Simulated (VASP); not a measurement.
Computed with PBE GGA, VASP's PBE PAW potentials (set 64) (plane waves; VASP).

Input for VASP

**INCAR**
```
SYSTEM = NaCl
PREC = Accurate
ENCUT = 300
EDIFF = 1E-6
NELM = 100
ALGO = Normal
LREAL = .FALSE.
LASPH = .TRUE.
ISMEAR = 0
SIGMA = 0.01
GGA = PE
LWAVE = .FALSE.
LCHARG = .FALSE.
ISIF = 2
```

### KPOINTS
```
Automatic mesh
0
Gamma
7 7 7
0 0 0
```

POSCAR:
```
NaCl
1
    0.0000000000     2.8566520000     2.8566520000
    2.8566520000     0.0000000000     2.8566520000
    2.8566520000     2.8566520000     0.0000000000
Na Cl
1 1
Direct
  0.0000000000   0.0000000000   0.0000000000
  0.5000000000   0.5000000000   0.5000000000
```

POTCAR, in this order: Na_pv Cl (PBE.64 set). Program: vasp_std.

The run wrote:

OSZICAR:
```
       N       E                     dE             d eps       ncg     rms          rms(c)
DAV:   1     0.729607101142E+02    0.72961E+02   -0.57280E+03   459   0.844E+02
DAV:   2    -0.134895482894E+01   -0.74310E+02   -0.70906E+02   501   0.226E+02
DAV:   3    -0.688988875066E+01   -0.55409E+01   -0.55222E+01   524   0.672E+01
DAV:   4    -0.698172703849E+01   -0.91838E-01   -0.91780E-01   508   0.967E+00
DAV:   5    -0.698394260447E+01   -0.22156E-02   -0.22155E-02   571   0.140E+00    0.218E+00
DAV:   6    -0.678394746369E+01    0.20000E+00   -0.40676E-01   497   0.409E+00    0.166E+00
DAV:   7    -0.677187133836E+01    0.12076E-01   -0.91406E-02   522   0.196E+00    0.111E+00
DAV:   8    -0.677771058206E+01   -0.58392E-02   -0.98442E-03   449   0.102E+00    0.237E-01
DAV:   9    -0.677766355325E+01    0.47029E-04   -0.18270E-04   551   0.126E-01    0.131E-01
DAV:  10    -0.677782069024E+01   -0.15714E-03   -0.32102E-04   458   0.152E-01    0.443E-02
DAV:  11    -0.677781446752E+01    0.62227E-05   -0.16255E-05   518   0.395E-02    0.645E-03
DAV:  12    -0.677781535902E+01   -0.89149E-06   -0.87935E-07   464   0.997E-03
   1 F= -.67778154E+01 E0= -.67778154E+01  d E =-.394114E-28
```

### OUTCAR
```
------------------------ aborting loop because EDIFF is reached ----------------------------------------
  FORCE on cell =-STRESS in cart. coord.  units (eV):
  Direction    XX          YY          ZZ          XY          YZ          ZX
  --------------------------------------------------------------------------------------
  Total       -0.1377024     -0.1377024     -0.1377024      0.0000000      0.0000000      0.0000000
  in kB       -4.7320581     -4.7320581     -4.7320581      0.0000000      0.0000000      0.0000000
  external PRESSURE =      -4.7320581 kB  Pullay stress =       0.0000000 kB
  volume of cell :       46.62
      direct lattice vectors                 reciprocal lattice vectors
     0.000000000  2.856652000  2.856652000    -0.175030070  0.175030070  0.175030070
     2.856652000  0.000000000  2.856652000     0.175030070 -0.175030070  0.175030070
     2.856652000  2.856652000  0.000000000     0.175030070  0.175030070 -0.175030070
  FREE ENERGIE OF THE ION-ELECTRON SYSTEM (eV)
  ---------------------------------------------------
  free  energy   TOTEN  =        -6.7778153590 eV

  energy  without entropy=       -6.7778153590  energy(sigma->0) =       -6.77781536
```
(Selected blocks of OUTCAR.)

At this cut-off the stress carries a Pulay error, which pulls relaxed volumes low.

The structure comes from a computed database's NaCl entry; how it stands against other phases isn't given here. The cell was not relaxed at this level. The run is one of a series of settings (GGA = PE, KPOINTS 7×7×7 Γ-centred mesh, POTCAR Na_pv Cl (PBE.64 set) against the base run), some of them coarse on purpose.
